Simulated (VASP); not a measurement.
# AcBr3 (P6_3/m) in VASP: relaxation of shape and atoms at fixed volume with PBEsol

Aim: the relaxation of shape and atoms at fixed volume of AcBr3 with PBEsol.

Everything below comes from runs of VASP 6.6.1. Logs are shortened: lines on timing, memory, paths and dates and some standing lists are left out, and cuts for length are marked.

### 1 The cell of the first run

It takes space group P6_3/m (No. 176, hexagonal). The conventional cell has a = 8.087 Å, b = 8.087 Å, c = 4.581 Å, α = 90.00°, β = 90.00°, γ = 120.00°. Within 4.1 Å of Ac (site symmetry -6) lie 9 Br at 3.13 to 3.19 Å. Within 4.1 Å of Br (site symmetry m) lie 3 Ac at 3.13 to 3.19 Å and 8 Br at 3.59 to 3.70 Å.

### 2 Relaxation of shape and atoms at fixed volume, PBEsol (32.43 Å³/atom)

INCAR reads:

```
SYSTEM = AcBr3
  PREC = Accurate
  ENCUT = 600
  EDIFF = 1E-7
  ISMEAR = 0
  SIGMA = 0.05
  LREAL = .FALSE.
  LASPH = .TRUE.
  NELM = 100
  ALGO = Normal
  ISIF = 4
  LWAVE = .FALSE.
  LCHARG = .FALSE.
  GGA = PS
  IBRION = 2
  NSW = 60
  EDIFFG = -0.04
```

KPOINTS reads:

```
regular mesh
0
G
  4 4 4
  0 0 0
```

POSCAR reads:

```
AcBr3
1.0
    8.0866656495      0.0000000000      0.0000000000
   -4.0433328248      7.0032578843      0.0000000000
    0.0000000000      0.0000000000      4.5807330572
Ac Br
2 6
Direct
    0.3333333333      0.6666666667      0.2500000000
    0.6666666667      0.3333333333      0.7500000000
    0.3887583166      0.3030789167      0.2500000000
    0.6969210833      0.0856793998      0.2500000000
    0.9143206002      0.6112416834      0.2500000000
    0.6112416834      0.6969210833      0.7500000000
    0.3030789167      0.9143206002      0.7500000000
    0.0856793998      0.3887583166      0.7500000000
```

Potentials or basis: VASP PAW PBE potentials, release 64 (Ac, Br).

Command:

```
> cat potpaw_PBE.64/Ac/POTCAR potpaw_PBE.64/Br/POTCAR > POTCAR
> mpirun -np 1 vasp_std > vasp.out
```

OUTCAR:

```text
SYSTEM = AcBr3
   PREC = Accurate
   ENCUT = 600
   EDIFF = 1E-7
   ISMEAR = 0
   LREAL = .FALSE.
   LASPH = .TRUE.
   NELM = 100
   ISIF = 4
   GGA = PS
   IBRION = 2
   NSW = 60
   EDIFFG = -0.04

 ion  position               nearest neighbor table
   1  0.333  0.667  0.250-   8 3.13   8 3.13   7 3.13   7 3.13   6 3.13   6 3.13   5 3.19   4 3.19
                             3 3.19
   2  0.667  0.333  0.750-   5 3.13   5 3.13   4 3.13   4 3.13   3 3.13   3 3.13   8 3.19   7 3.19
                             6 3.19
   3  0.389  0.303  0.250-   2 3.13   2 3.13   1 3.19
   4  0.697  0.086  0.250-   2 3.13   2 3.13   1 3.19
   5  0.914  0.611  0.250-   2 3.13   2 3.13   1 3.19
   6  0.611  0.697  0.750-   1 3.13   1 3.13   2 3.19
   7  0.303  0.914  0.750-   1 3.13   1 3.13   2 3.19
   8  0.086  0.389  0.750-   1 3.13   1 3.13   2 3.19

  LATTYP: Found a hexagonal cell.
 ALAT       =     8.0866656495
 C/A-ratio  =     0.5664551072

  Lattice vectors:

 A1 = (   8.0866656495,   0.0000000000,   0.0000000000)
 A2 = (  -4.0433328248,   7.0032578843,   0.0000000000)
 A3 = (   0.0000000000,   0.0000000000,   4.5807330572)

Analysis of symmetry for initial positions (statically):
=====================================================================
 Subroutine PRICEL returns:
 Original cell was already a primitive cell.

 Routine SETGRP: Setting up the symmetry group for a
 hexagonal supercell.

 Subroutine GETGRP returns: Found 12 space group operations
 (whereof  6 operations were pure point group operations)
 out of a pool of 24 trial point group operations.

The static configuration has the point symmetry S_6 .
 The point group associated with its full space group is C_6h.

Analysis of symmetry for dynamics (positions and initial velocities):
=====================================================================
 Subroutine PRICEL returns:
 Original cell was already a primitive cell.

 Routine SETGRP: Setting up the symmetry group for a
 hexagonal supercell.

 Subroutine GETGRP returns: Found 12 space group operations
 (whereof  6 operations were pure point group operations)
 out of a pool of 24 trial point group operations.

The dynamic configuration has the point symmetry S_6 .
 The point group associated with its full space group is C_6h.

 Subroutine INISYM returns: Found 12 space group operations
 (whereof  6 operations are pure point group operations),
 and found     1 'primitive' translations

----------------------------------------------------------------------------------------

                                     Primitive cell

  volume of cell :     259.4207

  direct lattice vectors                    reciprocal lattice vectors
     8.086665650  0.000000000  0.000000000     0.123660362  0.071395343  0.000000000
    -4.043332825  7.003257884  0.000000000     0.000000000  0.142790686  0.000000000
     0.000000000  0.000000000  4.580733057     0.000000000  0.000000000  0.218305670

  length of vectors
     8.086665650  8.086665649  4.580733057     0.142790686  0.142790686  0.218305670

  position of ions in fractional coordinates (direct lattice)
     0.333333333  0.666666667  0.250000000
     0.666666667  0.333333333  0.750000000
     0.388758317  0.303078917  0.250000000
     0.696921083  0.085679400  0.250000000
     0.914320600  0.611241683  0.250000000
     0.611241683  0.696921083  0.750000000
     0.303078917  0.914320600  0.750000000
     0.085679400  0.388758317  0.750000000

  ion indices of the primitive-cell ions
   primitive index   ion index
                 1           1
                 2           2
                 3           3
                 4           4
                 5           5
                 6           6
                 7           7
                 8           8

----------------------------------------------------------------------------------------

 KPOINTS: regular mesh

Automatic generation of k-mesh.
 Grid dimensions read from file:
 generate k-points for:    4    4    4

 Generating k-lattice:

  Cartesian coordinates                     Fractional coordinates (reciprocal lattice)
     0.030915090  0.017848836  0.000000000     0.250000000  0.000000000  0.000000000
     0.000000000  0.035697672  0.000000000     0.000000000  0.250000000  0.000000000
     0.000000000  0.000000000  0.054576418     0.000000000  0.000000000  0.250000000

  Length of vectors
     0.035697672  0.035697672  0.054576418

  Shift w.r.t. Gamma in fractional coordinates (k-lattice)
     0.000000000  0.000000000  0.000000000

 Subroutine IBZKPT returns following result:
 ===========================================

 Found     12 irreducible k-points:

 Following reciprocal coordinates:
            Coordinates               Weight
  0.000000  0.000000  0.000000      1.000000
  0.250000 -0.000000  0.000000      6.000000
  0.500000 -0.000000  0.000000      3.000000
  0.250000  0.250000  0.000000      6.000000
  0.000000  0.000000  0.250000      2.000000
  0.250000 -0.000000  0.250000     12.000000
  0.500000 -0.000000  0.250000      6.000000
  0.250000  0.250000  0.250000     12.000000
  0.000000  0.000000  0.500000      1.000000
  0.250000 -0.000000  0.500000      6.000000
  0.500000 -0.000000  0.500000      3.000000
  0.250000  0.250000  0.500000      6.000000
   k-points           NKPTS =     12   k-points in BZ     NKDIM =     12   number of bands    NBANDS=     38
   number of dos      NEDOS =    301   number of ions     NIONS =      8
   total plane-waves  NPLWV = 196000
   dimension x,y,z NGX =    70 NGY =   70 NGZ =   40
   dimension x,y,z NGXF=   140 NGYF=  140 NGZF=   80
   ions per type =               2   6
   NGX,Y,Z   is equivalent  to a cutoff of  14.39, 14.39, 14.52 a.u.
   NGXF,Y,Z  is equivalent  to a cutoff of  28.78, 28.78, 29.03 a.u.
 SYSTEM =  AcBr3
   PREC   = accura    normal or accurate (medium, high low for compatibility)
   ISTART =      0    job   : 0-new  1-cont  2-samecut
   ICHARG =      2    charge: 1-file 2-atom 10-const
   ISPIN  =      1    spin polarized calculation?
   LNONCOLLINEAR =      F non collinear calculations
   LSORBIT =      F    spin-orbit coupling
   LASPH  =      T    aspherical Exc in radial PAW
   ENCUT  =  600.0 eV  44.10 Ry    6.64 a.u.  16.15 16.15  9.15*2*pi/ulx,y,z
   NELM   =    100;   NELMIN=  2; NELMDL= -5     # of ELM steps
   EDIFF  = 0.1E-06   stopping-criterion for ELM
   LREAL  =      F    real-space projection
   EDIFFG = -.4E-01   stopping-criterion for IOM
   NSW    =     60    number of steps for IOM
   IBRION =      2    ionic relax: 0-MD 1-quasi-New 2-CG
   NFREE  =      1    steps in history (QN), initial steepest desc. (CG)
   ISIF   =      4    stress and relaxation
   ISYM   =      2    0-nonsym 1-usesym 2-fastsym
   POTIM  = 0.5000    time-step for ionic-motion
   TEBEG  =    0.0;   TEEND  =   0.0 temperature during run
   PSTRESS=    0.0 pullay stress
   NELECT =      64.0000    total number of electrons
   NUPDOWN=      -1.0000    fix difference up-down
   EMIN   =  10.00;   EMAX   =-10.00  energy-range for DOS
   EFERMI =   0.00;   METHOD = LEGACY
   ISMEAR =     0;   SIGMA  =   0.05  broadening in eV -4-tet -1-fermi 0-gaus
   EFERMI_NEDOS =   21; number of points for ismear=-14 and -15
   IALGO  =     38    algorithm
   IMIX   =      4    mixing-type and parameters
     AMIX     =   0.40;   BMIX     =  1.00
     AMIX_MAG =   1.60;   BMIX_MAG =  1.00
  volume/ion in A,a.u.               =      32.43       218.83
  Fermi-wavevector in a.u.,A,eV,Ry     =   1.026755  1.940285 14.343600  1.054225
  Thomas-Fermi vector in A             =   2.160664
   LORBIT       =      0    0 simple, 1 ext, 2 COOP (PROOUT), +10 PAW based schemes
   GGA     = PS    functional components
   LHFCALC =     F    Hartree Fock is set to
   AEXX    =    0.0000 exact exchange contribution
   IVDW    =     0    specifies the selected vdW correction
   LEPSILON=     F    determine dielectric tensor
   LRPA    =     F    only Hartree local field effects (RPA)
 conjugate gradient relaxation of ions
 non-spin polarized calculation
 Gauss-broadening in eV      SIGMA  =   0.05
  energy-cutoff  :      600.00
  volume of cell :      259.42
 maximum number of plane-waves:      8686
 NGX is ok and might be reduce to    70
   NGX = 33   NGY = 33   NGZ = 19

--------------------------------------- Ionic step        1  -------------------------------------------

 number of electron      64.0000005 magnetization

 Free energy of the ion-electron system (eV)
  ---------------------------------------------------
  ext. energy  EPLUGINS =         0.00000000
  ---------------------------------------------------
  free energy    TOTEN  =       -36.90113323 eV

  energy without entropy =      -36.90113323  energy(sigma->0) =      -36.90113323

------------------------ aborting loop because EDIFF is reached ----------------------------------------

  FORCE on cell =-STRESS in cart. coord.  units (eV):
  Direction    XX          YY          ZZ          XY          YZ          ZX
  --------------------------------------------------------------------------------------
  -------------------------------------------------------------------------------------
  Total        1.1108938      1.1108938      1.8872524      0.0000002     -0.0000000      0.0000000
  in kB        6.8608598      6.8608598     11.6556361      0.0000013     -0.0000000      0.0000000
  external PRESSURE =       8.4591186 kB  Pullay stress =       0.0000000 kB
[... 69 lines left out ...]
  energy  without entropy=      -36.9085343745  energy(sigma->0) =      -36.90853437

--------------------------------------- Ionic step        3  -------------------------------------------

 number of electron      64.0000001 magnetization

 Free energy of the ion-electron system (eV)
  ---------------------------------------------------
  ext. energy  EPLUGINS =         0.00000000
  ---------------------------------------------------
  free energy    TOTEN  =       -36.92028612 eV

  energy without entropy =      -36.92028612  energy(sigma->0) =      -36.92028612

 E-fermi :   1.8136     XC(G=0):  -8.8253

 val. band max:        1.4980932127   @ k =   0.0000   0.0000   0.0000
 cond. band min:       5.4733097368   @ k =   0.0000   0.0000   0.0000
 fundamental gap:      3.9752165241
 Fermi energy:         1.8135824365

 k-point     1 :       0.0000    0.0000    0.0000
  band No.  band energies     occupation
      1     -31.9994      2.00000
      2     -31.9950      2.00000
      3     -12.8108      2.00000
      4     -12.8108      2.00000
      5     -12.3597      2.00000
      6     -12.3597      2.00000
[... 516 lines left out ...]
  FREE ENERGIE OF THE ION-ELECTRON SYSTEM (eV)
  ---------------------------------------------------
  free  energy   TOTEN  =       -36.9202861160 eV

  energy  without entropy=      -36.9202861160  energy(sigma->0) =      -36.92028612

 reached required accuracy - stopping structural energy minimisation
```

Wall time 10 min (1 thread of Intel Xeon Platinum 8488C (Sapphire Rapids), shared host); peak memory 0.51 GiB.

Results:

| Quantity | Value |
| --- | --- |
| Free energy | -36.9203 eV |
| Energy gained by relaxing | 2.4 meV/atom |
| Ionic steps | 3 |
| Pressure after relaxing | 0.3 GPa |
| Largest force after relaxing | 0.040 eV/Å |
| Band gap on the k mesh | 3.98 eV |

Forces in eV/Å, atoms in the order of the input:
```
Ac   0.000  0.000  0.000
Ac   0.000  0.000  0.000
Br  -0.003 -0.040  0.000
Br   0.036  0.017  0.000
Br  -0.033  0.023  0.000
Br   0.003  0.040  0.000
Br  -0.036 -0.017  0.000
Br   0.033 -0.023  0.000
```

The path:
| step | energy change (eV) | largest force (eV/Å) | pressure (GPa) | volume (Å³) |
| --- | --- | --- | --- | --- |
| 1 | 0.0000 | 0.1428 | 0.85 | 259.42 |
| 2 | -0.0074 | 0.1141 | 0.71 | 259.42 |
| 3 | -0.0192 | 0.0400 | 0.31 | 259.42 |

Final structure:
```
Ac Br
1.0
     8.03650    0.00000    0.00000
    -4.01825    6.95981    0.00000
     0.00000    0.00000    4.63810
Ac Br
2 6
Direct
  0.33333 0.66667 0.25000
  0.66667 0.33333 0.75000
  0.38496 0.30029 0.25000
  0.69971 0.08467 0.25000
  0.91533 0.61504 0.25000
  0.61504 0.69971 0.75000
  0.30029 0.91533 0.75000
  0.08467 0.38496 0.75000
```

Levels at points of the mesh, in eV from the valence-band top:
```tsv
k point	band 29	band 30	band 31	band 32	band 33	band 34	band 35	band 36
(0.00, 0.00, 0.00)	-0.55	-0.04	0.00	0.00	3.98	4.65	4.65	4.86
(0.50, 0.00, 0.00)	-0.60	-0.56	-0.33	-0.02	4.34	4.53	4.70	4.99
(0.00, 0.00, 0.50)	-0.49	-0.49	-0.49	-0.49	5.50	5.50	5.50	5.50
(0.50, 0.00, 0.50)	-0.46	-0.46	-0.29	-0.29	5.18	5.18	5.62	5.62
```

Caveat: the PAW data sets were made with another functional, which shifts forces and pressure a little; spin-orbit coupling is left out, which moves the levels of the heavy elements.
